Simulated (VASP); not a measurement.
# PmN (F-43m) in VASP: a series of runs

PmN is run at these levels: LDA, PBEsol; tasks: single point.

All numbers are computed with VASP 6.6.1; they aren't measurements. Logs are shortened: lines on timing, memory, paths and dates and some standing lists are left out, and cuts for length are marked.

## 1. The cell of the first run

It takes space group F-43m (No. 216, cubic). The conventional cell has a = 5.403 Å, b = 5.403 Å, c = 5.403 Å, α = 90.00°, β = 90.00°, γ = 90.00°. Within 3.1 Å of Pm (site symmetry -43m) lie 4 N at 2.34 Å. N (site symmetry -43m) has 4 Pm at 2.34 Å within 3.1 Å.

## 2. Single point, LDA, collinear spin, ferromagnetic start

INCAR

```
  ALGO = Normal
  EDIFF = 1E-6
  ENCUT = 600
  GGA = CA
  GGA_COMPAT = F
  ISIF = 2
  ISMEAR = 0
  ISPIN = 2
  LASPH = T
  LCHARG = F
  LMAXMIX = 6
  LORBIT = 11
  LREAL = F
  LWAVE = F
  MAGMOM = 4 0
  NBANDS = 21
  NELM = 200
  PREC = Accurate
  SIGMA = 0.05
```

KPOINTS

```
k-points
0
Gamma
  10 10 10
```

POSCAR

```
PmN
1.0
    0.0000000000      2.7016401898      2.7016401898
    2.7016401898      0.0000000000      2.7016401898
    2.7016401898      2.7016401898      0.0000000000
Pm N
1 1
Direct
    0.0000000000      0.0000000000      0.0000000000
    0.2500000000      0.2500000000      0.2500000000
```

Potentials or basis: VASP PAW PBE potentials, release 64 (Pm, N).

Launch:

```console
cat potpaw_PBE.64/Pm/POTCAR potpaw_PBE.64/N/POTCAR > POTCAR
mpirun -np 1 vasp_std > vasp.out
```

OUTCAR:

```text
EDIFF = 1E-6
   ENCUT = 600
   GGA = CA
   ISIF = 2
   ISMEAR = 0
   ISPIN = 2
   LASPH = T
   LORBIT = 11
   LREAL = F
   NELM = 200
   PREC = Accurate

 ion  position               nearest neighbor table
   1  0.000  0.000  0.000-   2 2.34   2 2.34   2 2.34   2 2.34
   2  0.250  0.250  0.250-   1 2.34   1 2.34   1 2.34   1 2.34

  LATTYP: Found a face centered cubic cell.
 ALAT       =     5.4032803796

  Lattice vectors:

 A1 = (   0.0000000000,   2.7016401898,   2.7016401898)
 A2 = (   2.7016401898,   0.0000000000,   2.7016401898)
 A3 = (   2.7016401898,   2.7016401898,   0.0000000000)

Analysis of symmetry for initial positions (statically):
[... 5 lines left out ...]
 face centered cubic supercell.

 Subroutine GETGRP returns: Found 24 space group operations
 (whereof 24 operations were pure point group operations)
 out of a pool of 48 trial point group operations.

The static configuration has the point symmetry T_d .

Analysis of symmetry for dynamics (positions and initial velocities):
[... 5 lines left out ...]
 face centered cubic supercell.

 Subroutine GETGRP returns: Found 24 space group operations
 (whereof 24 operations were pure point group operations)
 out of a pool of 48 trial point group operations.

The dynamic configuration has the point symmetry T_d .

Analysis of structural, dynamic, and magnetic symmetry:
=====================================================================
 Subroutine PRICEL returns:
 Original cell was already a primitive cell.

 Routine SETGRP: Setting up the symmetry group for a
 face centered cubic supercell.

 Subroutine GETGRP returns: Found 24 space group operations
 (whereof 24 operations were pure point group operations)
 out of a pool of 48 trial point group operations.

The overall configuration has the point symmetry T_d .

 Subroutine INISYM returns: Found 24 space group operations
 (whereof 24 operations are pure point group operations),
 and found     1 'primitive' translations

----------------------------------------------------------------------------------------

                                     Primitive cell

  volume of cell :      39.4378

  direct lattice vectors                    reciprocal lattice vectors
     0.000000000  2.701640190  2.701640190    -0.185072758  0.185072758  0.185072758
     2.701640190  0.000000000  2.701640190     0.185072758 -0.185072758  0.185072758
     2.701640190  2.701640190  0.000000000     0.185072758  0.185072758 -0.185072758

  length of vectors
     3.820696197  3.820696197  3.820696197     0.320555419  0.320555419  0.320555419

  position of ions in fractional coordinates (direct lattice)
     0.000000000  0.000000000  0.000000000
     0.250000000  0.250000000  0.250000000

  ion indices of the primitive-cell ions
   primitive index   ion index
                 1           1
                 2           2

----------------------------------------------------------------------------------------

 KPOINTS: k-points

Automatic generation of k-mesh.
 Grid dimensions read from file:
 generate k-points for:   10   10   10

 Generating k-lattice:

  Cartesian coordinates                     Fractional coordinates (reciprocal lattice)
    -0.018507276  0.018507276  0.018507276     0.100000000  0.000000000  0.000000000
     0.018507276 -0.018507276  0.018507276     0.000000000  0.100000000  0.000000000
     0.018507276  0.018507276 -0.018507276     0.000000000  0.000000000  0.100000000

  Length of vectors
     0.032055542  0.032055542  0.032055542

  Shift w.r.t. Gamma in fractional coordinates (k-lattice)
     0.000000000  0.000000000  0.000000000

 Subroutine IBZKPT returns following result:
 ===========================================

 Found     47 irreducible k-points:

 Following reciprocal coordinates:
            Coordinates               Weight
  0.000000  0.000000  0.000000      1.000000
  0.100000  0.000000  0.000000      8.000000
  0.200000  0.000000  0.000000      8.000000
  0.300000  0.000000  0.000000      8.000000
  0.400000  0.000000  0.000000      8.000000
  0.500000  0.000000  0.000000      4.000000
[... 16 lines left out ...]
  0.300000  0.300000  0.000000      6.000000
  0.400000  0.300000  0.000000     24.000000
 [... further k-points ...]
   k-points           NKPTS =     47   k-points in BZ     NKDIM =     47   number of bands    NBANDS=     21
   number of dos      NEDOS =    301   number of ions     NIONS =      2
   total plane-waves  NPLWV =  32768
   dimension x,y,z NGX =    32 NGY =   32 NGZ =   32
   dimension x,y,z NGXF=    64 NGYF=   64 NGZF=   64
   ions per type =               1   1
   NGX,Y,Z   is equivalent  to a cutoff of  13.92, 13.92, 13.92 a.u.
   NGXF,Y,Z  is equivalent  to a cutoff of  27.85, 27.85, 27.85 a.u.
 SYSTEM =  unknown system
   PREC   = accura    normal or accurate (medium, high low for compatibility)
   ISTART =      0    job   : 0-new  1-cont  2-samecut
   ICHARG =      2    charge: 1-file 2-atom 10-const
   ISPIN  =      2    spin polarized calculation?
   LNONCOLLINEAR =      F non collinear calculations
   LSORBIT =      F    spin-orbit coupling
   LASPH  =      T    aspherical Exc in radial PAW
   ENCUT  =  600.0 eV  44.10 Ry    6.64 a.u.   7.63  7.63  7.63*2*pi/ulx,y,z
   NELM   =    200;   NELMIN=  2; NELMDL= -5     # of ELM steps
   EDIFF  = 0.1E-05   stopping-criterion for ELM
   LREAL  =      F    real-space projection
   EDIFFG = 0.1E-04   stopping-criterion for IOM
   NSW    =      0    number of steps for IOM
   IBRION =     -1    ionic relax: 0-MD 1-quasi-New 2-CG
   NFREE  =      0    steps in history (QN), initial steepest desc. (CG)
   ISIF   =      2    stress and relaxation
   ISYM   =      2    0-nonsym 1-usesym 2-fastsym
   POTIM  = 0.5000    time-step for ionic-motion
   TEBEG  =    0.0;   TEEND  =   0.0 temperature during run
   PSTRESS=    0.0 pullay stress
   NELECT =      20.0000    total number of electrons
   NUPDOWN=      -1.0000    fix difference up-down
   EMIN   =  10.00;   EMAX   =-10.00  energy-range for DOS
   EFERMI =   0.00;   METHOD = LEGACY
   ISMEAR =     0;   SIGMA  =   0.05  broadening in eV -4-tet -1-fermi 0-gaus
   EFERMI_NEDOS =   21; number of points for ismear=-14 and -15
   IALGO  =     38    algorithm
   IMIX   =      4    mixing-type and parameters
     AMIX     =   0.40;   BMIX     =  1.00
     AMIX_MAG =   1.60;   BMIX_MAG =  1.00
  volume/ion in A,a.u.               =      19.72       133.07
  Fermi-wavevector in a.u.,A,eV,Ry     =   1.305511  2.467059 23.189224  1.704360
  Thomas-Fermi vector in A             =   2.436375
   LORBIT       =     11    0 simple, 1 ext, 2 COOP (PROOUT), +10 PAW based schemes
   GGA     = CA    functional components
   LHFCALC =     F    Hartree Fock is set to
   AEXX    =    0.0000 exact exchange contribution
   IVDW    =     0    specifies the selected vdW correction
   LEPSILON=     F    determine dielectric tensor
   LRPA    =     F    only Hartree local field effects (RPA)
 spin polarized calculation
 Gauss-broadening in eV      SIGMA  =   0.05
  energy-cutoff  :      600.00
  volume of cell :       39.44
 maximum number of plane-waves:      1363
   NGX = 15   NGY = 15   NGZ = 15

 number of electron      20.0000002 magnetization       3.9999619

 Free energy of the ion-electron system (eV)
  ---------------------------------------------------
  ext. energy  EPLUGINS =         0.00000000
  ---------------------------------------------------
  free energy    TOTEN  =       -19.39323691 eV

  energy without entropy =      -19.37356198  energy(sigma->0) =      -19.38339945

 E-fermi :   4.8237     XC(G=0): -10.5445

 val. band max:        4.8223524859   @ k =  -0.4000   0.4000   0.2000
 cond. band min:       4.8283503504   @ k =  -0.4000   0.3000   0.0000
 fundamental gap:      0.0059978644
 Fermi energy:         4.8236633505

 spin component 1

 k-point     1 :       0.0000    0.0000    0.0000
  band No.  band energies     occupation
      1     -32.8179      1.00000
      2     -12.9433      1.00000
      3     -12.9433      1.00000
      4     -12.9433      1.00000
      5      -7.3956      1.00000
      6       2.2256      1.00000
[... 13 lines left out ...]
     20      12.7587      0.00000
     21      12.7587      0.00000

 k-point     2 :       0.1000    0.0000    0.0000
  band No.  band energies     occupation
      1     -32.8101      1.00000
      2     -13.0779      1.00000
      3     -12.9559      1.00000
      4     -12.9559      1.00000
      5      -7.2648      1.00000
      6       2.1409      1.00000
[... 13 lines left out ...]
     20      13.0163      0.00000
     21      13.0163      0.00000

 k-point     3 :       0.2000    0.0000    0.0000
  band No.  band energies     occupation
      1     -32.7898      1.00000
      2     -13.4007      1.00000
      3     -12.9886      1.00000
      4     -12.9886      1.00000
      5      -6.9688      1.00000
      6       2.1127      1.00000
[... 13 lines left out ...]
     20      13.3744      0.00000
     21      13.3744      0.00000
[... 457 lines left out ...]
 k-point    23 :       0.3000    0.3000    0.0000
  band No.  band energies     occupation
      1     -32.7469      1.00000
      2     -13.7962      1.00000
      3     -13.1646      1.00000
      4     -13.1646      1.00000
      5      -6.4349      1.00000
      6       1.5246      1.00000
[... 13 lines left out ...]
     20      12.7899      0.00000
     21      12.9619      0.00000

 k-point    24 :       0.4000    0.3000    0.0000
  band No.  band energies     occupation
      1     -32.7306      1.00000
      2     -13.9464      1.00000
      3     -13.2378      1.00000
      4     -13.2018      1.00000
      5      -6.2747      1.00000
      6       1.5995      1.00000
[... 13 lines left out ...]
     20      12.6612      0.00000
     21      13.4776      0.00000

 [... further k-points ...]

 spin component 2

 k-point     1 :       0.0000    0.0000    0.0000
  band No.  band energies     occupation
      1     -31.1239      1.00000
      2     -11.6506      1.00000
      3     -11.6506      1.00000
      4     -11.6506      1.00000
      5      -7.5963      1.00000
      6       2.2395      1.00000
[... 13 lines left out ...]
     20      13.2369      0.00000
     21      13.2369      0.00000

 k-point     2 :       0.1000    0.0000    0.0000
  band No.  band energies     occupation
      1     -31.1146      1.00000
      2     -11.8344      1.00000
      3     -11.6655      1.00000
      4     -11.6655      1.00000
      5      -7.4273      1.00000
      6       2.1762      1.00000
[... 13 lines left out ...]
     20      13.4923      0.00000
     21      13.4923      0.00000

 k-point     3 :       0.2000    0.0000    0.0000
  band No.  band energies     occupation
      1     -31.0903      1.00000
      2     -12.2526      1.00000
      3     -11.7041      1.00000
      4     -11.7041      1.00000
      5      -7.0656      1.00000
      6       2.1832      1.00000
[... 13 lines left out ...]
     20      13.8566      0.00000
     21      13.8566      0.00000
[... 457 lines left out ...]
 k-point    23 :       0.3000    0.3000    0.0000
  band No.  band energies     occupation
      1     -31.0389      1.00000
      2     -12.7571      1.00000
      3     -11.9112      1.00000
      4     -11.9112      1.00000
      5      -6.4421      1.00000
      6       1.5861      1.00000
[... 13 lines left out ...]
     20      13.3431      0.00000
     21      13.5027      0.00000

 k-point    24 :       0.4000    0.3000    0.0000
  band No.  band energies     occupation
      1     -31.0193      1.00000
      2     -12.9385      1.00000
      3     -11.9979      1.00000
      4     -11.9546      1.00000
      5      -6.2614      1.00000
      6       1.6652      1.00000
[... 13 lines left out ...]
     20      13.2332      0.00000
     21      14.0357      0.00000

 [... further k-points ...]

------------------------ aborting loop because EDIFF is reached ----------------------------------------

  FORCE on cell =-STRESS in cart. coord.  units (eV):
  Direction    XX          YY          ZZ          XY          YZ          ZX
  --------------------------------------------------------------------------------------
  -------------------------------------------------------------------------------------
  Total       -1.7797934     -1.7797934     -1.7797934      0.0000000      0.0000000     -0.0000000
  in kB      -72.3048856    -72.3048856    -72.3048856      0.0000000      0.0000000     -0.0000000
  external PRESSURE =     -72.3048856 kB  Pullay stress =       0.0000000 kB

 VOLUME and BASIS-vectors are now :
 -----------------------------------------------------------------------------
  energy-cutoff  :      600.00
  volume of cell :       39.44
      direct lattice vectors                 reciprocal lattice vectors
     0.000000000  2.701640190  2.701640190    -0.185072758  0.185072758  0.185072758
     2.701640190  0.000000000  2.701640190     0.185072758 -0.185072758  0.185072758
     2.701640190  2.701640190  0.000000000     0.185072758  0.185072758 -0.185072758

 POSITION                                       TOTAL-FORCE (eV/Angst)
 -----------------------------------------------------------------------------------
      0.00000      0.00000      0.00000        -0.000000     -0.000000     -0.000000
      1.35082      1.35082      1.35082         0.000000      0.000000      0.000000
 -----------------------------------------------------------------------------------
    total drift:                                0.000000      0.000000      0.000000

  FREE ENERGIE OF THE ION-ELECTRON SYSTEM (eV)
  ---------------------------------------------------
  free  energy   TOTEN  =       -19.3932369107 eV

  energy  without entropy=      -19.3735619795  energy(sigma->0) =      -19.38339945

 total charge

# of ion       s       p       d       f       tot
--------------------------------------------------
    1        2.014   5.572   0.616   4.180  12.382
    2        1.256   2.352   0.000   0.000   3.608
--------------------------------------------------
tot          3.269   7.924   0.616   4.180  15.990

 magnetization (x)

# of ion       s       p       d       f       tot
--------------------------------------------------
    1       -0.005   0.004   0.037   3.987   4.023
    2       -0.009  -0.186   0.000   0.000  -0.195
--------------------------------------------------
tot         -0.014  -0.182   0.037   3.987   3.828
```

Wall time 60 s (1 thread of Intel Xeon Platinum 8488C (Sapphire Rapids), shared host); peak memory 0.22 GiB.

What came out:

* Free energy: -19.3932 eV
* Pressure: -7.2 GPa
* Band gap on the k mesh: zero (filled and empty bands overlap)
* Net moment: 4.00 μB per cell
* Site moments: Pm +4.02; N -0.20 μB
* Valence electrons inside the program's atomic spheres: Pm 12.38; N 3.61

Levels at points of the mesh, in eV from the Fermi level:
Spin up:
```tsv
k point	band 9	band 10	band 11	band 12	band 13	band 14	band 15	band 16
(0.00, 0.00, 0.00)	-0.79	-0.05	-0.05	-0.05	0.17	0.17	0.17	1.96
(0.50, 0.00, 0.00)	-0.33	-0.22	-0.01	-0.01	0.10	0.10	0.17	3.60
(0.50, 0.50, 0.00)	-0.24	-0.12	-0.09	-0.09	-0.02	0.62	0.62	1.79
```
Spin down:
| k point | band 4 | band 5 | band 6 | band 7 | band 8 | band 9 | band 10 | band 11 | band 12 | band 13 |
| --- | --- | --- | --- | --- | --- | --- | --- | --- | --- | --- |
| (0.00, 0.00, 0.00) | -16.47 | -12.42 | -2.58 | -2.58 | -2.58 | 0.76 | 2.54 | 2.54 | 2.54 | 2.67 |
| (0.50, 0.00, 0.00) | -16.63 | -11.30 | -2.01 | -2.01 | -1.63 | 2.05 | 2.30 | 2.30 | 2.53 | 2.55 |
| (0.50, 0.50, 0.00) | -16.87 | -10.91 | -3.32 | -0.80 | -0.80 | 2.01 | 2.27 | 2.45 | 2.56 | 2.56 |

Caveat: the magnetic or orbital state may not be the lowest; the PAW data sets were made with another functional, which shifts forces and pressure a little; spin-orbit coupling is left out, which moves the levels of the heavy elements; without U or exact exchange the f levels are misplaced, which can shift volumes. With open d or f shells a metallic result of LDA can be an artefact of self-interaction; +U or a hybrid may open a gap.

## 3. Single point, PBEsol, collinear spin, ferromagnetic start

INCAR

```
ALGO = Normal
EDIFF = 1E-6
ENCUT = 600
GGA = PS
GGA_COMPAT = False
ISIF = 2
ISMEAR = 0
ISPIN = 2
LASPH = True
LCHARG = True
LELF = True
LMAXMIX = 6
LORBIT = 11
LREAL = False
LVHAR = True
LWAVE = False
MAGMOM = 4.27 0
NBANDS = 21
NELM = 200
PREC = Accurate
SIGMA = 0.05
```

KPOINTS is that of step 2.

POSCAR is that of step 2.

Potentials or basis: VASP PAW PBE potentials, release 64 (Pm, N).

Launch:

```console
cat potpaw_PBE.64/Pm/POTCAR potpaw_PBE.64/N/POTCAR > POTCAR
mpirun -np 1 vasp_std > vasp.out
```

Run time: 66 s. Hardware: 1 thread of Intel Xeon Platinum 8488C (Sapphire Rapids), shared host; peak memory 0.26 GiB.

It converged, with:

| Quantity | Value |
| --- | --- |
| Free energy | -18.7993 eV |
| Pressure | -4.5 GPa |
| Net moment | 4.00 μB per cell |
| Site moments | Pm +4.04; N -0.21 μB |
| Valence electrons inside the program's atomic spheres | Pm 12.39; N 3.62 |

Levels at points of the mesh, in eV from the Fermi level:
Spin up:
```csv
k point,band 9,band 10,band 11,band 12,band 13,band 14,band 15,band 16
"(0.00, 0.00, 0.00)",-0.58,-0.18,-0.18,-0.18,0.05,0.05,0.05,1.96
"(0.50, 0.00, 0.00)",-0.26,-0.26,-0.19,-0.18,0.08,0.13,0.13,3.52
"(0.50, 0.50, 0.00)",-0.37,-0.04,-0.04,-0.03,0.14,0.42,0.42,1.62
```
Spin down:
| k point | band 5 | band 6 | band 7 | band 8 | band 9 | band 10 | band 11 | band 12 |
| --- | --- | --- | --- | --- | --- | --- | --- | --- |
| (0.00, 0.00, 0.00) | -12.70 | -2.66 | -2.66 | -2.66 | 0.70 | 2.60 | 2.60 | 2.60 |
| (0.50, 0.00, 0.00) | -11.57 | -2.10 | -2.10 | -1.73 | 1.98 | 2.44 | 2.76 | 2.76 |
| (0.50, 0.50, 0.00) | -11.17 | -3.41 | -0.87 | -0.87 | 2.00 | 2.30 | 2.73 | 2.73 |

Caveat: the magnetic or orbital state may not be the lowest; the PAW data sets were made with another functional, which shifts forces and pressure a little; spin-orbit coupling is left out, which moves the levels of the heavy elements; without U or exact exchange the f levels are misplaced, which can shift volumes. The state reached can hang on the start; a lower one may exist.
